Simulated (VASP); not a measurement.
Computed with optB86b-vdW, VASP's PBE PAW potentials (set 64) (plane waves; VASP 6.6.1).

VASP ran on this input.

**INCAR**
```
SYSTEM=Ni
PREC=Accurate; ENCUT=520; LREAL=F
LASPH=T; ICHARG=11
EDIFF=1E-7; NELM=100; ALGO=Normal
LMAXMIX=4
ISMEAR=0; SIGMA=0.05
GGA=MK; LUSE_VDW=T; AGGAC=0.0
PARAM1=0.1234; PARAM2=1.0
ISPIN=2; MAGMOM=0.6
LWAVE=F; LCHARG=F; LORBIT=11
```

### KPOINTS
```
k-points along high-symmetry lines
15
Line-mode
Reciprocal
  0.000000   0.000000   0.000000 ! GAMMA
  0.500000   0.000000   0.500000 ! X

  0.500000   0.000000   0.500000 ! X
  0.625000   0.250000   0.625000 ! U

  0.375000   0.375000   0.750000 ! K
  0.000000   0.000000   0.000000 ! GAMMA

  0.000000   0.000000   0.000000 ! GAMMA
  0.500000   0.500000   0.500000 ! L

  0.500000   0.500000   0.500000 ! L
  0.500000   0.250000   0.750000 ! W

  0.500000   0.250000   0.750000 ! W
  0.500000   0.000000   0.500000 ! X
```

POSCAR:
```
Ni
1
    0.0000000000     1.7433493497     1.7433493497
    1.7433493497     0.0000000000     1.7433493497
    1.7433493497     1.7433493497     0.0000000000
Ni
1
Direct
  0.0000000000   0.0000000000   0.0000000000
```

POTCAR, in this order: Ni (PBE.64 set). Program: vasp_std. Read from the step before: CHGCAR.

Output of the run:

File OSZICAR:
```
       N       E                     dE             d eps       ncg     rms          rms(c)
DAV:   1     0.266658082722E+02    0.26666E+02   -0.49416E+03  3280   0.146E+03
DAV:   2    -0.289072961476E+01   -0.29557E+02   -0.28466E+02  3271   0.171E+02
DAV:   3    -0.329645446308E+01   -0.40572E+00   -0.40482E+00  3993   0.266E+01
DAV:   4    -0.329981174055E+01   -0.33573E-02   -0.33569E-02  3905   0.196E+00
DAV:   5    -0.329988795517E+01   -0.76215E-04   -0.76214E-04  3944   0.239E-01
DAV:   6    -0.329989069711E+01   -0.27419E-05   -0.27421E-05  4223   0.366E-02
DAV:   7    -0.329989076403E+01   -0.66921E-07   -0.65631E-07  3762   0.425E-03
   1 F= -.32998908E+01 E0= -.32982487E+01  d E =-.328409E-02  mag=     0.5958
```

File OUTCAR:
```



 magnetization (x)

# of ion       s       p       d       tot
------------------------------------------
    1       -0.005  -0.020   0.817   0.792
```
(Selected blocks of OUTCAR.)

OUTCAR:
```
 val. band max:        9.6576946647   @ k =   0.4643   0.0000   0.4643

 cond. band min:       9.6595790125   @ k =   0.5000   0.0179   0.5179



 spin component 1

 k-point     1 :       0.0000    0.0000    0.0000
  band No.  band energies     occupation
      1       0.4428      1.00000
      2       7.1451      1.00000
      3       7.1451      1.00000
      4       7.1451      1.00000
      5       8.3459      1.00000
      6       8.3459      1.00000
      7      33.6729      0.00000
      8      37.6267      0.00000
      9      37.6267      0.00000

 k-point     2 :       0.0357    0.0000    0.0357
  band No.  band energies     occupation
      1       0.5109      1.00000
      2       7.1201      1.00000
      3       7.1645      1.00000
      4       7.1645      1.00000
      5       8.3227      1.00000
      6       8.3548      1.00000
      7      33.5272      0.00000
      8      37.0056      0.00000
      9      37.0139      0.00000

 k-point     3 :       0.0714    0.0000    0.0714
  band No.  band energies     occupation
      1       0.7138      1.00000
      2       7.0465      1.00000
      3       7.2223      1.00000
      4       7.2223      1.00000
      5       8.2552      1.00000
      6       8.3814      1.00000
      7      33.1522      0.00000
      8      35.7752      0.00000
      9      35.7753      0.00000

 k-point     4 :       0.1071    0.0000    0.1071
  band No.  band energies     occupation
      1       1.0470      1.00000
      2       6.9291      1.00000
      3       7.3176      1.00000
      4       7.3176      1.00000
      5       8.1496      1.00000
      6       8.4243      1.00000
      7      32.6657      0.00000
      8      34.4099      0.00000
      9      34.4099      0.00000

 k-point     5 :       0.1429    0.0000    0.1429
  band No.  band energies     occupation
      1       1.5017      1.00000
      2       6.7750      1.00000
...
```

The density is held fixed in this step, so its total energy and stress have no physical meaning. The occupations and the site moment (0.792) come from the k-points along the path alone, not from a mesh over the whole zone, so that moment isn't nickel's. Nor do the printed band edges mark a gap: Ni is a metal.

The compound is Ni in the fcc structure. It was relaxed first.
